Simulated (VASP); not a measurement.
Data:

```
SrSe
1.0
    0.00000     3.07082     3.07082
    3.07082     0.00000     3.07082
    3.07082     3.07082     0.00000
Sr Se
1 1
Direct
  0.00000   0.00000   0.00000
  0.50000   0.50000   0.50000
```

All values below come from SCAN meta-GGA, VASP's PBE PAW potentials (set 64) (plane waves; VASP 6.6.1). Run with 520 eV cut-off, 7×7×7 Γ-centred mesh, Gaussian smearing of 0.050 eV, potentials Sr_sv Se.

**Question.** Give the stress tensor in GPa (positive for a compressed cell).

**Answer.** 
```
3.19  0.00  0.00
0.00  3.19  0.00
0.00  0.00  3.19
```
The pressure is its mean diagonal, 3.19 GPa.

The compound is SrSe in the rock salt structure. This cell is one point of a volume scan, at 0.94 of the reference volume.
